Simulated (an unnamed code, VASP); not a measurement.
**Cross-check of SrCl2 (1T-SrCl2, 1 layer) between VASP and the unnamed code**

Wanted: the spread between two codes on one cell, functional and k mesh. Of the first pair: The structure shown is the start of the unnamed-code relaxation below; VASP solves that cell, so the two are compared at the walk's first step.

Program: the unnamed code. Level of theory: plane waves, with VASP 6.6.1 beside it; PBE. Results are calculated unless marked as measured.

## 1. The structure

The cell holds 3 atoms: 2 Cl and 1 Sr. Cell: a = 4.008 Å, b = 4.008 Å, c = 18.471 Å, α = 90.0°, β = 90.0°, γ = 120.0°. Vacuum lies along c.

## 2. The unnamed code: relaxation, PBE

The unnamed code runs on its default PAW (the set named soft_2) files.

The two programs are compared at the cell with which this relaxation starts, whose forces are those of its first step.

input.yaml reads:

```yaml
crystal:
  lattice:
    - [4.008065, 0.0, 0.0]
    - [-2.0040325, 3.47108611, 0.0]
    - [0.0, 0.0, 18.4708469102]
  atoms:
    - { symbol: Cl, position: [0.6666666667, 0.3333333333, 0.4060452689] }
    - { symbol: Sr, position: [0.0, 0.0, 0.5] }
    - { symbol: Cl, position: [0.3333333333, 0.6666666667, 0.5939547311] }
kpoints:
  mp_grid: { grid: [12, 12, 1] }
hamiltonian:
  xc: pbe
scf:
  occupations: { method: fermi_dirac, width: 0.05 }
  convergence: { dr2_threshold: 1.0e-08 }
efield:
  axis: 3
  dipole_correction: true
  ramp_position: 0.97
  ramp_width: 0.04
relax:
  f_tol: 0.01
  cell: { fix: [c, alpha, beta] }
output:
  write_potential: true
  write_density: true
  volumetric_format: npy
```

Command:

```
dft run input.yaml --threads 2 --pin off --max-ram 4096MiB --backend cpu --events-out ev --progress --plain --runs-dir out
```

Numbers of over 12 decimals in the logs are rounded to 6 here.

Output:

```text
Warning: relax.cell: scf.convergence.dr2_threshold = 1e-8 eV is looser than the 3e-10 eV advised for a relaxation that steers and ends on the stress (1e-10 eV for each atom of the cell: 3). What an SCF threshold leaves in a stress goes as its square root, and in the free energy as the threshold itself, and one threshold admits the most on a small cell: [figures from the program's tests cut] Set scf.convergence.dr2_threshold to 3e-10 eV or tighter. The threshold is an SCF's pass mark: one that does not reach it within its budget of iterations ends unconverged, or closes short of it on a stop that the run arms, and scf.convergence.dr2_threshold's page says what that costs each kind of run
Engine: dft, aarch64-unknown-linux-gnu
Pseudopotentials: kind: paw
Pseudopotential: Cl, paw, valence charge 7, recommended cutoff 420 eV (normal), Cl.paw
Pseudopotential: Sr, paw, valence charge 10, recommended cutoff 420 eV (normal), Sr.paw
Functional definition: PBE
  parameter kappa = 0.804
  parameter beta = 0.066725
  exchange = pbe_x(kappa = kappa, mu = beta*pi^2/3)
  correlation = pbe_c(beta = beta)
Crystal: 3 atoms, lattice volume = 256.973 Å³
Basis set: ecut = 420 eV, 5041 PW (Γ), exchange–correlation on 54×54×250 points (8 copies of the dense FFT grid, shifted against one another)
Bands: 16, of which v1, the nominal top of the filled ones, is band 12 counted from 1 (11 counted from 0)
Symmetry: 6 space group operations
k-points: 19 of 144 (time reversal used)
Non-local potential: Cl, projectors of the file, l = 0: 2, l = 1: 2, l = 2: 2
Non-local potential: Sr, projectors of the file, l = 0: 3, l = 1: 2, l = 2: 2
PAW form: soft (Blöchl's): semilocal exchange-correlation on the pseudo side does not see the compensation charge
PAW one-centre angular grid: Cl, 110 points (default); XC on 64 Gauss nodes
PAW one-centre angular grid: Sr, 110 points (default); XC on 64 Gauss nodes
Initial density: superposition of atomic densities (neutral atoms: chi_scale 0, normalization atom), corrected by the library's trained network
Initial wavefunctions: pseudopotential atomic-orbital guess
Functional: x = pbe(κ = 0.804, μ = 0.219515), c = pbe(β = 0.066725)
SCF iter   1: F=—  HF=-5710.221744 eV  |F-HF|=—  |Δ(HF+E_count)|=         —  Δρ=5.19e-4  dr2=3.81e-3  ethr=1.77e-3  p=-0.000 e·Å  D=-4.94e-5 V/Å  ΔV_dip=0.00 eV  dr2_dipole=5.14e-9  V_vac-E_F(+/−)=5.50/5.50 eV  ⟨swp⟩=13.3  Hψ=2921  notcnv=0
efield: sawtooth ramp at fractional position 0.9700 (set: `efield.ramp_position`, or a place that a band, a saddle search or an elastic batch's reference lends), width 0.0400; the density the first Hamiltonian is built on has a dipole p = -0.000 e·Å; the dipole correction subtracts the counter field D = -4.94e-5 V/Å, which shifts the + side's vacuum level by +0.00 eV against the − side's; the planar-averaged density in the ramp window peaks in size at 1.7e-6 e/Å³
preconditioner: auto → none  [insulator: Δε(μ)=5.201 eV  Ē_g=13.834 eV  σ=0.050 eV  W_gap=1.00  n_scr=16 (ndim 8)  ℏωp=10.9 eV  f_vac=0.638  D(μ)=0.00/eV (n_scr^D=0)  ε∞_Penn≈1.6]
SCF iter   2: F=—  HF=-5710.223506 eV  |F-HF|=—  |Δ(HF+E_count)|=   1.76e-3  Δρ=5.11e-4  dr2=2.46e-3  ethr=1.59e-5  p=-0.000 e·Å  D=-6.82e-6 V/Å  ΔV_dip=0.00 eV  dr2_dipole=9.67e-11  V_vac-E_F(+/−)=5.69/5.69 eV  ⟨swp⟩=2.6  Hψ=780  notcnv=0
SCF iter   3: F=—  HF=-5710.223246 eV  |F-HF|=—  |Δ(HF+E_count)|=   2.60e-4  Δρ=1.82e-4  dr2=1.96e-4  ethr=1.02e-5  p=-0.000 e·Å  D=-1.16e-5 V/Å  ΔV_dip=0.00 eV  dr2_dipole=1.61e-10  V_vac-E_F(+/−)=5.68/5.68 eV  ⟨swp⟩=2.0  Hψ=426  notcnv=0
SCF iter   4: F=—  HF=-5710.223787 eV  |F-HF|=—  |Δ(HF+E_count)|=   5.41e-4  Δρ=6.31e-5  dr2=3.08e-5  ethr=8.15e-7  p=-0.000 e·Å  D=-2.98e-6 V/Å  ΔV_dip=0.00 eV  dr2_dipole=3.97e-13  V_vac-E_F(+/−)=5.73/5.73 eV  ⟨swp⟩=2.1  Hψ=466  notcnv=0
SCF iter   5: F=—  HF=-5710.223921 eV  |F-HF|=—  |Δ(HF+E_count)|=   1.34e-4  Δρ=1.51e-5  dr2=8.82e-7  ethr=1.28e-7  p=-0.000 e·Å  D=-3.92e-6 V/Å  ΔV_dip=0.00 eV  dr2_dipole=1.46e-10  V_vac-E_F(+/−)=5.75/5.75 eV  ⟨swp⟩=2.1  Hψ=455  notcnv=0
SCF iter   6: F=—  HF=-5710.223890 eV  |F-HF|=—  |Δ(HF+E_count)|=   3.05e-5  Δρ=8.30e-6  dr2=1.93e-7  ethr=3.68e-9  p=0.000 e·Å  D=4.68e-6 V/Å  ΔV_dip=-0.00 eV  dr2_dipole=2.30e-10  V_vac-E_F(+/−)=5.75/5.75 eV  ⟨swp⟩=2.1  Hψ=510  notcnv=0
SCF iter   7: F=—  HF=-5710.223890 eV  |F-HF|=—  |Δ(HF+E_count)|=   1.50e-8  Δρ=3.44e-6  dr2=4.07e-8  ethr=8.04e-10  p=-0.000 e·Å  D=-1.87e-5 V/Å  ΔV_dip=0.00 eV  dr2_dipole=3.61e-9  V_vac-E_F(+/−)=5.75/5.75 eV  ⟨swp⟩=2.0  Hψ=532  notcnv=0
[...]
SCF iter   5: F=—  HF=-5710.580232 eV  |F-HF|=—  |Δ(HF+E_count)|=   2.67e-5  Δρ=5.32e-6  dr2=7.63e-8  ethr=5.32e-9  p=0.000 e·Å  D=1.39e-5 V/Å  ΔV_dip=-0.00 eV  dr2_dipole=3.58e-10  V_vac-E_F(+/−)=4.99/4.99 eV  ⟨swp⟩=2.2  Hψ=505  notcnv=0
SCF iter   6: F=-5710.580232 eV  HF=-5710.580232 eV  |F-HF|=3.26e-9  |Δ(HF+E_count)|=   3.63e-8  Δρ=1.14e-6  dr2=4.46e-9  ethr=4.17e-11  p=0.000 e·Å  D=2.29e-5 V/Å  ΔV_dip=-0.00 eV  dr2_dipole=1.25e-10  V_vac-E_F(+/−)=4.99/4.99 eV  ⟨swp⟩=10.3  Hψ=2272  notcnv=0
SCF 5 converged in 6 iterations: F = -5710.580232 eV  dr2 = 4.46e-9
relax step   5: F+E_penalty+E_count = -5710.58023220 eV  Δ(F+E_penalty+E_count) = -1.240e-2 eV  max|allowed force component| = 8.983e-3 eV/Å  Δτ_max = 0.0234 Å  P = -0.021 GPa  Ω = 316.984 Å³  energy of the carried Pulay correction = -2.434e-4 eV  fix = [c, alpha, beta]  reactions: c -0.015 GPa  (6 SCF iters, accepted)
Basis set: ecut = 420 eV, 6247 PW (Γ), exchange–correlation on 60×60×250 points (8 copies of the dense FFT grid, shifted against one another)
Initial wavefunctions: pseudopotential atomic-orbital guess (no wavefunctions were taken with the density)
iter 1 solved again at ethr=1.70e-6 eV; its pass at ethr=3.10e-3 eV (dr2=4.08e-4 eV) is discarded
SCF iter   1: F=—  HF=-5710.581340 eV  |F-HF|=—  |Δ(HF+E_count)|=         —  Δρ=1.18e-4  dr2=4.98e-6  ethr=1.70e-6  p=0.000 e·Å  D=2.29e-5 V/Å  ΔV_dip=-0.00 eV  dr2_dipole=1.21e-10  V_vac-E_F(+/−)=4.99/4.99 eV  ⟨swp⟩=3.8  Hψ=3814  notcnv=0
efield: sawtooth ramp at fractional position 0.9700 (set: `efield.ramp_position`, or a place that a band, a saddle search or an elastic batch's reference lends), width 0.0400; the density the first Hamiltonian is built on has a dipole p = 0.000 e·Å; the dipole correction subtracts the counter field D = 2.29e-5 V/Å, which shifts the + side's vacuum level by -0.00 eV against the − side's; the planar-averaged density in the ramp window peaks in size at 2.2e-7 e/Å³
preconditioner: auto → Resta (q_TF=auto, 1.775 Å⁻¹)  ε∞=1.5  [insulator: Δε(μ)=5.764 eV  Ē_g=13.765 eV  σ=0.050 eV  W_gap=1.00  n_scr=40 (ndim 8)  ℏωp=9.8 eV  f_vac=0.677  D(μ)=0.00/eV (n_scr^D=0)  ε∞_Penn≈1.5  vacuum switching on, ρ_ref=1.4e-2 e/Å³]
SCF iter   2: F=—  HF=-5710.581731 eV  |F-HF|=—  |Δ(HF+E_count)|=   3.91e-4  Δρ=5.99e-5  dr2=1.25e-6  ethr=2.08e-8  p=0.000 e·Å  D=1.88e-5 V/Å  ΔV_dip=-0.00 eV  dr2_dipole=5.97e-12  V_vac-E_F(+/−)=4.99/4.99 eV  ⟨swp⟩=2.4  Hψ=525  notcnv=0
SCF iter   3: F=—  HF=-5710.581881 eV  |F-HF|=—  |Δ(HF+E_count)|=   1.49e-4  Δρ=2.61e-6  dr2=2.71e-8  ethr=5.20e-9  p=0.000 e·Å  D=2.34e-5 V/Å  ΔV_dip=-0.00 eV  dr2_dipole=1.67e-10  V_vac-E_F(+/−)=4.99/4.99 eV  ⟨swp⟩=2.0  Hψ=456  notcnv=0
SCF iter   4: F=-5710.581881 eV  HF=-5710.581881 eV  |F-HF|=2.39e-9  |Δ(HF+E_count)|=   1.43e-7  Δρ=9.15e-7  dr2=9.28e-10  ethr=4.17e-11  p=0.000 e·Å  D=1.82e-5 V/Å  ΔV_dip=-0.00 eV  dr2_dipole=1.91e-11  V_vac-E_F(+/−)=4.99/4.99 eV  ⟨swp⟩=14.7  Hψ=2732  notcnv=0
SCF 6 converged in 4 iterations: F = -5710.581881 eV  dr2 = 9.28e-10
relax step   6: F+E_penalty+E_count = -5710.58188090 eV  Δ(F+E_penalty+E_count) = -1.649e-3 eV  max|allowed force component| = 9.202e-3 eV/Å  Δτ_max = 0.0000 Å  P = -0.013 GPa  Ω = 316.984 Å³  fix = [c, alpha, beta]  reactions: c -0.013 GPa  stress off target by 1.29e-2 GPa on what of the cell is left free  SCF on the basis re-selected at this cell (its energy is not comparable with the rows above)  (4 SCF iters)
basis re-selected at this cell: Δ(F+E_penalty+E_count) = -1.649e-3 eV, ΔP = +0.009 GPa vs the last step (what re-selecting the basis moved, of the pressure what is left beyond the Pulay correction that the steps carried, after the strain that the cell walked since its last selection, with what the two solves' SCF thresholds leave and, on support functions, any second-order correction that the steps lacked; it is no measure of the basis error at this ecutwfc). The dense FFT grid was sized anew with the basis: this SCF ran on 30×30×125 points, the steps before it on 27×27×125, so part of this shift can come from that change (see relax.cell in the input reference). [rest of the remark cut]
WARN: The output density's exchange-correlation potential varies sharply where the density is thin. Do not read a vacuum level from v_tot or v_xc, or from such a field of the output density. On a cell that repeats whose density bears no net charge and no dipole along the vacuum's axis use v_es (v_loc + v_h of the components); under efield.dipole_correction with no amplitude use v_es + v_field, which holds any externa [...]
SCF converged after 4 iterations
Free energy (F): -5710.581881 eV
Harris-Foulkes:  -5710.581881 eV  (|F-HF|=2.39e-9)
Internal energy: -5710.581881 eV  (E = F + TS)
E sigma→0 (E₀):  -5710.581881 eV
Fermi energy:    -2.146297 eV
Dipole field:    D = 0.000023 V/Å  (p = 0.000040 e·Å, saw-weighted, corrected)
Work function:   Φ+ = 4.9854 eV   Φ− = 4.9858 eV
Levels:          The Fermi level and band energies are counted from a zero that moves with the ramp; work functions are not
--- Per-component energies (eV) ---
  E_band       = -330.696744
  E_kinetic    = 567.485092
  E_local      = -6824.265228  (includes V_loc(G=0)·N_el)
  E_nonlocal   = 258.859943
  E_hartree    = 3054.397935
  E_xc         = -388.395252
  E_vxc        = -407.045966  (∫ρ·V_xc dr)
  E_paw        = -4013.333111  (= ΣΔE_a)
  E_vpaw       = -34.526605  (= ΣTr[D̂ρ^β])
  E_aug_tail   = 0.000179  (compensation charges beyond the density's cutoff)
  E_efield     = 0.000000  (sawtooth field / dipole correction)
  E_vefield    = -0.000101  (∫n·V_field dr)
  E_ewald      = 1634.668563
  E_smearing   = -0.000000  (= −TS)
  E_closure    = 0.000000  (closes the sum)
  Σ components = -5710.581881   (vs F -5710.581881, Δ=0.00e0)
--- Forces (eV/Å), atoms counted from 1 ---
  atom   1  Cl     0.00000000     0.00000000     0.00920039
  atom   2  Sr     0.00000000    -0.00000000    -0.00028256
  atom   3  Cl     0.00000000    -0.00000000    -0.00892213
  max |Σ_I F_I| component: 4.30e-6 eV/Å
--- Stress (GPa, compression-positive) ---
       -0.012926       0.000000      -0.000000
        0.000000      -0.012926      -0.000000
       -0.000000      -0.000000      -0.012814
  P = ⅓ Tr σ = -0.0129 GPa (-0.129 kbar)
--- Band table (eV; the first three rows and the last of 19) ---
  k-point 0: bands = [... 8 lower, -6.0880, -5.2881, -5.2881, -5.2097, 0.6474, 1.7863, 1.7863, 1.9885]
  k-point 1: bands = [... 8 lower, -6.0724, -5.3543, -5.3093, -5.1834, 0.7862, 1.6877, 1.8650, 2.0205]
  k-point 2: bands = [... 8 lower, -6.0287, -5.5028, -5.3669, -5.1356, 1.1169, 1.5793, 2.0861, 2.0887]
  k-point 18: bands = [... 8 lower, -6.0953, -5.5094, -5.4589, -5.4588, 1.8577, 2.1252, 2.1254, 3.7076]
--- Relaxed structure (5 steps of the walk, 5 accepted, 1 SCFs on fresh bases) ---
  F+E_penalty+E_count = -5710.58188090 eV   max|allowed force component| = 9.202e-3 eV/Å   (the final SCF, on the basis selected at the relaxed cell)
  cell:  # Å, volume = 316.9843 Å³
    - [4.451539, 0.0, 0]
    - [-2.225769, 3.855146, 0]
    - [0, 0, 18.4708469102]
  atoms:
    - { symbol: Cl, position: [0.666667, 0.333333, 0.424226] }
    - { symbol: Sr, position: [0, 0, 0.500002] }
    - { symbol: Cl, position: [0.333333, 0.666667, 0.575772] }
```

Wall time 18 s (2 threads of Arm Neoverse V2, shared host); peak memory 0.47 GiB.

The column dr2 measures how far the density is from self-consistency, as an energy; F and HF (Harris–Foulkes) agree once it is small.

(Part 1 of 2 ends here.)

[Lines on the potential files, build, host, timing and source positions are cut from VASP's logs without a mark.]

[Logs are printed without paths, hosts, clocks, repeated set-up lines and the standing remarks that a program may print on its own settings, such as how far it seeks lower states.]

[Hosts, paths, dates, database ids (printed as entryN), source tags and the programs' standing remarks are cut or masked in the printed files.]

[VASP runs that did not converge can be left out without a line of their own.]
